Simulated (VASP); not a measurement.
Here is the system:

```xyz
2
Lattice="0.0000 2.9308 2.9308 2.9308 0.0000 2.9308 2.9308 2.9308 0.0000" Properties=species:S:1:pos:R:3 pbc="T T T"
Sn     0.0000     0.0000     0.0000
Sn     1.4654     1.4654     1.4654
```

Computed with PBEsol GGA, VASP's PBE PAW potentials (set 64) (plane waves; VASP). Run with 500 eV cut-off, 11×11×11 Γ-centred mesh, first-order Methfessel-Paxton smearing of 0.10 eV, potentials Sn_d.

Energy and stress use the plane-wave basis of the starting cell.

Q: The ions, cell shape and volume at an external pressure of 45.0 GPa are relaxed. Give the cell that the relaxation ends in.

A: 
```xyz
2
Lattice="0.0000 2.8553 2.8553 2.8553 0.0000 2.8553 2.8553 2.8553 0.0000" Properties=species:S:1:pos:R:3 pbc="T T T"
Sn     0.0000     0.0000     0.0000
Sn     1.4277     1.4277     1.4277
```
Space group Fd-3m (227), at a tolerance of 0.03 Å.

Q: How do energy and volume change from the first to the last step?

A: The energy (σ→0) changes by +438.1 meV/atom and the volume by -7.5 %, in 5 ionic steps.

The compound is Sn in the diamond structure, grey tin, stable below 13 °C at ambient pressure. This run relaxes it under an external pressure of 45 GPa, where real tin takes denser structures, so the squeezed diamond cell is hypothetical. Symmetry was kept, so distortions that lower it aren't found.
